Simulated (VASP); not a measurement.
VASP runs on Cu (fcc) share one base input (PBE GGA, plane waves, VASP's PBE PAW potentials (set 64)) and change the settings named in each case.

**INCAR**
```
NELM  =  100
PREC  =  Accurate
ISIF  =  2
EDIFF  =  1E-6   # SCF stop (eV)
LCHARG  =  .False.
SYSTEM  =  Cu
ENCUT  =  400
GGA  =  PE   # PBE
ALGO  =  Normal   # blocked Davidson
LWAVE  =  .False.
LASPH  =  .True.   # aspherical one-centre terms
ISMEAR  =  1
LMAXMIX  =  4   # l cut-off of mixed one-centre charges
LREAL  =  .False.   # projection in real space or not
SIGMA  =  0.1   # width (eV)
```

**POSCAR**
```
Cu
1
    0.0000000000     1.7777620000     1.7797720000
    1.7966010000     0.0000000000     1.7797720000
    1.7966010000     1.7777620000     0.0000000000
Cu
1
Direct
  0.0000000000   0.0000000000   0.0000000000
```

KPOINTS:
```
Automatic mesh
0
Gamma
16 16 16
0 0 0
```

POTCAR, in this order: Cu (PBE.64 set). Program: vasp_std.

```csv
change,E(σ→0) (eV/atom),pressure (GPa),plane waves
base run,-3.7123,7.93,216
PREC = Low,?,?,216
PREC = Normal,-3.7123,7.88,216
PREC = Single,?,?,216
ADDGRID = .TRUE.,-3.7123,7.92,216
LASPH = .FALSE.,-3.7121,7.93,216
LREAL = Auto,-3.7127,7.92,216
```

**Question.** What belongs in the gaps?

**Answer.** 
- PREC = Low, E(σ→0) (eV/atom): -3.7190
- PREC = Low, pressure (GPa): 8.57
- PREC = Single, E(σ→0) (eV/atom): -3.7153
- PREC = Single, pressure (GPa): 8.06

Left out are runs that ran out of time, are held back, or changed the cell or the kind of run, fixed moments of cells without a moment, rows past the twelfth, gaps on odd meshes, pressures of charged cells and columns that move by less than the noise.

The compound is Cu in the fcc structure. The cell was not relaxed at this level, it is distorted from the ideal structure.
